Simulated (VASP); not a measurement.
# ThS2 (Fm-3m) in VASP: further runs

The runs below take ThS2 through single point, with PBE.

Program: VASP 6.6.1. These are calculated values, not measurements. Logs are shortened: lines on timing, memory, paths and dates and some standing lists are left out, and cuts for length are marked.

### 1 Starting point

It takes space group Fm-3m (No. 225, cubic). Conventional cell: a = 7.141 Å, b = 7.141 Å, c = 7.141 Å, α = 90.00°, β = 90.00°, γ = 90.00°. Th (site symmetry m-3m) has 8 S at 3.09 Å as nearest neighbours. Around S (site symmetry -43m) lie 4 Th at 3.09 Å.

The cell comes from a database or a generator and needn't be the stable form of this composition.

### 2 Single point, PBE

INCAR reads:

```
SYSTEM = ThS2
PREC = Accurate
ENCUT = 520
EDIFF = 1E-6
ISMEAR = 0
SIGMA = 0.1
LREAL = .FALSE.
LASPH = .TRUE.
NELM = 100
ALGO = Fast
ISIF = 2
LWAVE = .FALSE.
LCHARG = .FALSE.
GGA = PE
NBANDS = 19
```

KPOINTS reads:

```
regular mesh
0
G
  4 4 4
  0 0 0
```

POSCAR reads:

```
ThS2
1.0
    0.0000000000      3.5706349489      3.5706349489
    3.5706349489      0.0000000000      3.5706349489
    3.5706349489      3.5706349489      0.0000000000
Th S
1 2
Direct
    0.0000000000      0.0000000000      0.0000000000
    0.2500000000      0.2500000000      0.2500000000
    0.7500000000      0.7500000000      0.7500000000
```

Potentials or basis: VASP PAW PBE potentials, release 64 (Th, S).

Started as:

```console
$ cat potpaw_PBE.64/Th/POTCAR potpaw_PBE.64/S/POTCAR > POTCAR
$ mpirun -np 1 vasp_std > vasp.out
```

OUTCAR:

```text
SYSTEM = ThS2
   PREC = Accurate
   ENCUT = 520
   EDIFF = 1E-6
   ISMEAR = 0
   LREAL = .FALSE.
   LASPH = .TRUE.
   NELM = 100
   ISIF = 2
   GGA = PE

 ion  position               nearest neighbor table
   1  0.000  0.000  0.000-   3 3.09   3 3.09   3 3.09   2 3.09   3 3.09   2 3.09   2 3.09   2 3.09

   2  0.250  0.250  0.250-   1 3.09   1 3.09   1 3.09   1 3.09
   3  0.750  0.750  0.750-   1 3.09   1 3.09   1 3.09   1 3.09

  LATTYP: Found a face centered cubic cell.
 ALAT       =     7.1412698978

  Lattice vectors:

 A1 = (   0.0000000000,   3.5706349489,   3.5706349489)
 A2 = (   3.5706349489,   0.0000000000,   3.5706349489)
 A3 = (   3.5706349489,   3.5706349489,   0.0000000000)

Analysis of symmetry for initial positions (statically):
=====================================================================
 Subroutine PRICEL returns:
 Original cell was already a primitive cell.

 Routine SETGRP: Setting up the symmetry group for a
 face centered cubic supercell.

 Subroutine GETGRP returns: Found 48 space group operations
 (whereof 48 operations were pure point group operations)
 out of a pool of 48 trial point group operations.

The static configuration has the point symmetry O_h .

Analysis of symmetry for dynamics (positions and initial velocities):
=====================================================================
 Subroutine PRICEL returns:
 Original cell was already a primitive cell.

 Routine SETGRP: Setting up the symmetry group for a
 face centered cubic supercell.

 Subroutine GETGRP returns: Found 48 space group operations
 (whereof 48 operations were pure point group operations)
 out of a pool of 48 trial point group operations.

The dynamic configuration has the point symmetry O_h .

 Subroutine INISYM returns: Found 48 space group operations
 (whereof 48 operations are pure point group operations),
 and found     1 'primitive' translations

----------------------------------------------------------------------------------------

                                     Primitive cell

  volume of cell :      91.0471

  direct lattice vectors                    reciprocal lattice vectors
     0.000000000  3.570634949  3.570634949    -0.140031117  0.140031117  0.140031117
     3.570634949  0.000000000  3.570634949     0.140031117 -0.140031117  0.140031117
     3.570634949  3.570634949  0.000000000     0.140031117  0.140031117 -0.140031117

  length of vectors
     5.049640371  5.049640371  5.049640371     0.242541009  0.242541009  0.242541009
[... 67 lines left out ...]
   LREAL  =      F    real-space projection
   EDIFFG = 0.1E-04   stopping-criterion for IOM
   NSW    =      0    number of steps for IOM
   IBRION =     -1    ionic relax: 0-MD 1-quasi-New 2-CG
   NFREE  =      0    steps in history (QN), initial steepest desc. (CG)
   ISIF   =      2    stress and relaxation
   ISYM   =      2    0-nonsym 1-usesym 2-fastsym
   POTIM  = 0.5000    time-step for ionic-motion
   TEBEG  =    0.0;   TEEND  =   0.0 temperature during run
   PSTRESS=    0.0 pullay stress
   NELECT =      24.0000    total number of electrons
   NUPDOWN=      -1.0000    fix difference up-down
   EMIN   =  10.00;   EMAX   =-10.00  energy-range for DOS
   EFERMI =   0.00;   METHOD = LEGACY
   ISMEAR =     0;   SIGMA  =   0.10  broadening in eV -4-tet -1-fermi 0-gaus
   EFERMI_NEDOS =   21; number of points for ismear=-14 and -15
   IALGO  =     68    algorithm
   IMIX   =      4    mixing-type and parameters
     AMIX     =   0.40;   BMIX     =  1.00
     AMIX_MAG =   1.60;   BMIX_MAG =  1.00
  volume/ion in A,a.u.               =      30.35       204.81
  Fermi-wavevector in a.u.,A,eV,Ry     =   1.049679  1.983605 14.991250  1.101826
  Thomas-Fermi vector in A             =   2.184651
   LORBIT       =      0    0 simple, 1 ext, 2 COOP (PROOUT), +10 PAW based schemes
   GGA     = PE    functional components
   LHFCALC =     F    Hartree Fock is set to
   AEXX    =    0.0000 exact exchange contribution
   IVDW    =     0    specifies the selected vdW correction
   LEPSILON=     F    determine dielectric tensor
   LRPA    =     F    only Hartree local field effects (RPA)
 non-spin polarized calculation
 RMM-DIIS sequential band-by-band and
 Gauss-broadening in eV      SIGMA  =   0.10
  energy-cutoff  :      520.00
  volume of cell :       91.05
 maximum number of plane-waves:      2477
 NGX is ok and might be reduce to    40
   NGX = 19   NGY = 19   NGZ = 19

 number of electron      24.0000002 magnetization

 Free energy of the ion-electron system (eV)
  ---------------------------------------------------
  ext. energy  EPLUGINS =         0.00000000
  ---------------------------------------------------
  free energy    TOTEN  =       -21.02614925 eV

  energy without entropy =      -21.02614925  energy(sigma->0) =      -21.02614925

 E-fermi :   3.5206     XC(G=0):  -8.9073

 val. band max:        3.0275771149   @ k =   0.5000   0.5000   0.0000
 cond. band min:       5.4315822776   @ k =   0.5000   0.5000   0.0000
 fundamental gap:      2.4040051628
 Fermi energy:         3.5205653971

 k-point     1 :       0.0000    0.0000    0.0000
  band No.  band energies     occupation
      1     -36.3302      2.00000
      2     -14.0287      2.00000
      3     -14.0287      2.00000
      4     -14.0287      2.00000
      5      -8.4708      2.00000
      6      -7.1069      2.00000
[... 153 lines left out ...]
      6      -7.5315      2.00000
[... 11 lines left out ...]
     18       5.8394      0.00000
     19       6.4994      0.00000

------------------------ aborting loop because EDIFF is reached ----------------------------------------

  FORCE on cell =-STRESS in cart. coord.  units (eV):
  Direction    XX          YY          ZZ          XY          YZ          ZX
  --------------------------------------------------------------------------------------
  -------------------------------------------------------------------------------------
  Total       -6.7931791     -6.7931791     -6.7931791      0.0000000     -0.0000000      0.0000000
  in kB     -119.5411141   -119.5411141   -119.5411141      0.0000000     -0.0000000      0.0000000
  external PRESSURE =    -119.5411141 kB  Pullay stress =       0.0000000 kB

 VOLUME and BASIS-vectors are now :
 -----------------------------------------------------------------------------
  energy-cutoff  :      520.00
  volume of cell :       91.05
      direct lattice vectors                 reciprocal lattice vectors
     0.000000000  3.570634949  3.570634949    -0.140031117  0.140031117  0.140031117
     3.570634949  0.000000000  3.570634949     0.140031117 -0.140031117  0.140031117
     3.570634949  3.570634949  0.000000000     0.140031117  0.140031117 -0.140031117

 POSITION                                       TOTAL-FORCE (eV/Angst)
 -----------------------------------------------------------------------------------
      0.00000      0.00000      0.00000        -0.000000      0.000000      0.000000
      1.78532      1.78532      1.78532        -0.000000      0.000000      0.000000
      5.35595      5.35595      5.35595         0.000000     -0.000000     -0.000000
 -----------------------------------------------------------------------------------
    total drift:                               -0.000000     -0.000000      0.000000

  FREE ENERGIE OF THE ION-ELECTRON SYSTEM (eV)
  ---------------------------------------------------
  free  energy   TOTEN  =       -21.0261492502 eV

  energy  without entropy=      -21.0261492502  energy(sigma->0) =      -21.02614925
```

OSZICAR:

```text
N       E                     dE             d eps       ncg     rms          rms(c)
DAV:   1     0.194603835369E+03    0.19460E+03   -0.10433E+04   304   0.113E+03
DAV:   2    -0.291013631426E+01   -0.19751E+03   -0.19280E+03   400   0.234E+02
DAV:   3    -0.225984405704E+02   -0.19688E+02   -0.19643E+02   362   0.873E+01
[... 24 lines left out ...]
RMM:  28    -0.210261500355E+02    0.43378E-04   -0.21462E-04   496   0.553E-02    0.522E-02
RMM:  29    -0.210261462395E+02    0.37960E-05   -0.52617E-05   499   0.295E-02    0.206E-02
RMM:  30    -0.210261474394E+02   -0.11999E-05   -0.38213E-05   487   0.233E-02    0.154E-02
RMM:  31    -0.210261485638E+02   -0.11244E-05   -0.86492E-06   373   0.113E-02    0.119E-02
RMM:  32    -0.210261492502E+02   -0.68642E-06   -0.45531E-06   346   0.701E-03
   1 F= -.21026149E+02 E0= -.21026149E+02  d E =-.737255E-13
```

stdout:

```text
POSCAR found type information on POSCAR ThS
 POSCAR found :  2 types and       3 ions
 scaLAPACK will be used
 LDA part: xc-table for (Slater+PW92), standard interpolation
 POSCAR, INCAR and KPOINTS ok, starting setup
 FFT: planning ... GRIDC
 FFT: planning ... GRID_SOFT
 FFT: planning ... GRID
 WAVECAR not read
 entering main loop
```

Wall time 38 s (1 thread of AMD EPYC 9R45 (Zen 5), shared host); peak memory 0.21 GiB.

Results:

```yaml
Free_energy: -21.0261 eV
Pressure: -12.0 GPa
Band_gap_on_the_k_mesh: 2.40 eV, direct
```

Levels at points of the mesh, in eV from the valence-band top:
| k point | band 8 | band 9 | band 10 | band 11 | band 12 | band 13 | band 14 | band 15 | band 16 | band 17 |
| --- | --- | --- | --- | --- | --- | --- | --- | --- | --- | --- |
| (0.00, 0.00, 0.00) | -2.81 | -2.81 | -0.19 | -0.19 | -0.19 | 2.58 | 2.58 | 2.82 | 2.82 | 2.82 |
| (0.50, 0.00, 0.00) | -2.16 | -1.70 | -1.33 | -0.94 | -0.94 | 2.40 | 2.64 | 2.64 | 2.83 | 3.14 |
| (0.50, 0.50, 0.00) | -1.82 | -1.82 | -0.51 | -0.51 | 0.00 | 2.40 | 2.47 | 2.60 | 2.61 | 2.80 |

Caveat: spin-orbit coupling is left out, which moves the levels of the heavy elements.

### 3 Single point, PBE

This run uses another cell than the first one, of 24.80 Å³/atom, 0.817 times its volume.

INCAR reads:

```
SYSTEM = ThS2
PREC     = Accurate       ! precision mode
ENCUT    = 520            ! plane-wave cutoff, eV
EDIFF    = 1E-6           ! SCF threshold, eV
ISMEAR   = 0              ! smearing method
SIGMA    = 0.1            ! smearing width, eV
LREAL    = .False.        ! projectors in reciprocal space
LASPH    = .True.         ! aspherical terms in the spheres
NELM     = 100            ! most SCF steps
ALGO     = Normal         ! electronic algorithm
ISIF     = 2              ! what is computed and relaxed
LWAVE    = .False.        ! write WAVECAR
LCHARG   = .False.        ! write CHGCAR
GGA      = PE             ! functional
NBANDS   = 19             ! bands
```

KPOINTS reads:

```
Automatic mesh
0
Gamma
  4 4 4
  0 0 0
```

POSCAR reads:

```
ThS2
1.0
    0.0000000000      3.3384135116      3.3384135116
    3.3384135116      0.0000000000      3.3384135116
    3.3384135116      3.3384135116      0.0000000000
Th S
1 2
Direct
    0.0000000000      0.0000000000      0.0000000000
    0.2500000000      0.2500000000      0.2500000000
    0.7500000000      0.7500000000      0.7500000000
```

Potentials or basis: VASP PAW PBE potentials, release 64 (Th, S).

Started as:

```console
$ cat potpaw_PBE.64/Th/POTCAR potpaw_PBE.64/S/POTCAR > POTCAR
$ mpirun -np 1 vasp_std > vasp.out
```

Wall time 14 s (1 thread of AMD EPYC 9R45 (Zen 5), shared host); peak memory 0.18 GiB.

It converged, with:

```yaml
Free_energy: -21.7620 eV
Pressure: 0.0 GPa
Band_gap_on_the_k_mesh: 2.55 eV, indirect (least direct gap 2.62 eV)
```

Levels at points of the mesh, in eV from the valence-band top:
```csv
k point,band 8,band 9,band 10,band 11,band 12,band 13,band 14,band 15,band 16,band 17
"(0.00, 0.00, 0.00)",-3.65,-3.65,-0.28,-0.28,-0.28,2.55,2.55,3.72,3.72,3.72
"(0.50, 0.00, 0.00)",-2.87,-1.90,-1.65,-1.12,-1.12,2.86,3.40,3.40,3.41,3.41
"(0.50, 0.50, 0.00)",-2.10,-2.10,-0.69,-0.69,-0.05,2.57,2.87,3.34,3.34,3.68
```

Caveat: spin-orbit coupling is left out, which moves the levels of the heavy elements. A k mesh can miss the band edges.
